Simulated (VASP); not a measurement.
Level of theory: vdW-DF-cx, VASP's PBE PAW potentials (set 64) (plane waves; VASP).

A VASP calculation is set up with these files.

**POSCAR**
```
Y
5.5518080
  0.3246738930  -0.5623517264   0.0000000000
  0.3246738930   0.5623517264   0.0000000000
  0.0000000000   0.0000000000   0.9999999129
Y
2
Cart
  0.3246738930   0.1874509504   0.2499999782
  0.3246738930  -0.1874509504   0.7499999347
```

### KPOINTS
```
k-points along high-symmetry lines
10
Line-mode
Reciprocal
  0.000000   0.000000   0.000000 ! GAMMA
 -0.000000   0.500000   0.000000 ! M

 -0.000000   0.500000   0.000000 ! M
 -0.333333   0.666667   0.000000 ! K

 -0.333333   0.666667   0.000000 ! K
  0.000000   0.000000   0.000000 ! GAMMA

  0.000000   0.000000   0.000000 ! GAMMA
  0.000000   0.000000   0.500000 ! A

  0.000000   0.000000   0.500000 ! A
 -0.000000   0.500000   0.500000 ! L

 -0.000000   0.500000   0.500000 ! L
 -0.333333   0.666667   0.500000 ! H

 -0.333333   0.666667   0.500000 ! H
  0.000000   0.000000   0.500000 ! A

 -0.000000   0.500000   0.500000 ! L
 -0.000000   0.500000   0.000000 ! M

 -0.333333   0.666667   0.500000 ! H
 -0.333333   0.666667   0.000000 ! K
```

**INCAR**
```
# general
SYSTEM   = Y
PREC     = Accurate
ENCUT    = 520
LREAL    = .False.
LASPH    = .True.   # aspherical one-centre terms
ICHARG   = 11   # fixed density

# electronic loop
EDIFF    = 1E-7
NELM     = 100   # most electronic steps
ALGO     = Normal
LMAXMIX  = 4

# smearing
ISMEAR   = 0   # Gaussian
SIGMA    = 0.05

# functional
GGA      = CX
LUSE_VDW = .True.
AGGAC    = 0.0

# output
LWAVE    = .False.
LCHARG   = .False.
LORBIT   = 11   # lm-projected
```

POTCAR, in this order: Y_sv (PBE.64 set). Program: vasp_std. Read from the step before: CHGCAR.

Output of the run:

File OUTCAR:
```
 ion  position               nearest neighbor table
   1  0.333  0.667  0.250-   2 3.47   2 3.47   2 3.47   2 3.47   2 3.47   2 3.47
   2  0.667  0.333  0.750-   1 3.47   1 3.47   1 3.47   1 3.47   1 3.47   1 3.47
  LATTYP: Found a hexagonal cell.
 ALAT       =     3.6050544628
 C/A-ratio  =     1.5400065585
 Subroutine PRICEL returns:
 Original cell was already a primitive cell.
 Subroutine GETGRP returns: Found 24 space group operations
The static configuration has the point symmetry D_3d.
 The point group associated with its full space group is D_6h.
The dynamic configuration has the point symmetry D_3d.
 Subroutine INISYM returns: Found 24 space group operations
   k-points           NKPTS =     90   k-points in BZ     NKDIM =     90   number of bands    NBANDS=     15
   number of dos      NEDOS =    301   number of ions     NIONS =      2
   total plane-waves  NPLWV =  32928
   dimension x,y,z NGX =    28 NGY =   28 NGZ =   42
   dimension x,y,z NGXF=    56 NGYF=   56 NGZF=   84
   ions per type =               2
   PREC   = accura    normal or accurate (medium, high low for compatibility)
   ISTART =      0    job   : 0-new  1-cont  2-samecut
   ICHARG =     11    charge: 1-file 2-atom 10-const
   ISPIN  =      1    spin polarized calculation?
   LNONCOLLINEAR =      F non collinear calculations
   LSORBIT =      F    spin-orbit coupling
...
```

File OSZICAR:
```
       N       E                     dE             d eps       ncg     rms          rms(c)
DAV:   1     0.961921097953E+02    0.96192E+02   -0.11921E+04  2700   0.140E+03
DAV:   2    -0.690111172237E+00   -0.96882E+02   -0.95635E+02  3345   0.293E+02
DAV:   3    -0.846872038951E+01   -0.77786E+01   -0.76487E+01  5095   0.490E+01
DAV:   4    -0.864233821864E+01   -0.17362E+00   -0.17337E+00  2988   0.821E+00
DAV:   5    -0.864764557125E+01   -0.53074E-02   -0.53071E-02  3907   0.105E+00
DAV:   6    -0.864770303908E+01   -0.57468E-04   -0.57467E-04  3254   0.120E-01
DAV:   7    -0.864770492018E+01   -0.18811E-05   -0.18811E-05  4196   0.179E-02
DAV:   8    -0.864770494966E+01   -0.29483E-07   -0.29398E-07  2803   0.222E-03
   1 F= -.86477049E+01 E0= -.86451474E+01  d E =-.511503E-02
```

File OUTCAR:
```
 val. band max:        3.1849877673   @ k =  -0.2593   0.6296   0.5000

 cond. band min:       3.2428187089   @ k =   0.0000   0.5000   0.5000



 k-point     1 :       0.0000    0.0000    0.0000
  band No.  band energies     occupation
      1     -39.3560      2.00000
      2     -39.2578      2.00000
      3     -19.7322      2.00000
      4     -19.1697      2.00000
      5     -19.1697      2.00000
      6     -19.0550      2.00000
      7     -19.0550      2.00000
      8     -19.0012      2.00000
      9      -1.5940      2.00000
     10       1.2420      2.00000
     11       4.3395      0.00000
     12       4.9073      0.00000
     13       4.9073      0.00000
     14       5.3960      0.00000
     15       5.5923      0.00000

 k-point     2 :       0.0000    0.0556    0.0000
  band No.  band energies     occupation
      1     -39.3542      2.00000
      2     -39.2573      2.00000
      3     -19.7256      2.00000
      4     -19.1823      2.00000
      5     -19.1742      2.00000
      6     -19.0685      2.00000
      7     -19.0564      2.00000
      8     -19.0045      2.00000
      9      -1.5251      2.00000
     10       1.3055      2.00000
     11       4.2531      0.00000
     12       4.7161      0.00000
     13       4.9712      0.00000
     14       5.5087      0.00000
     15       5.5482      0.00000

 k-point     3 :       0.0000    0.1111    0.0000
  band No.  band energies     occupation
      1     -39.3487      2.00000
      2     -39.2557      2.00000
      3     -19.7064      2.00000
      4     -19.2187      2.00000
      5     -19.1869      2.00000
      6     -19.1068      2.00000
      7     -19.0607      2.00000
      8     -19.0145      2.00000
      9      -1.3226      2.00000
     10       1.4868      2.00000
     11       4.0163      0.00000
     12       4.3565      0.00000
     13       5.1613      0.00000
     14       5.3125      0.00000
     15       5.6470      0.00000

...
```

The density is held fixed in this step, so its total energy and stress have no physical meaning.

The crystal is elemental Y in the hcp structure, a metal. The printed valence band maximum and conduction band minimum are only the sampled levels nearest the Fermi level on either side, so the distance between them is no band gap. It was relaxed first, which changed the volume by -5 %.
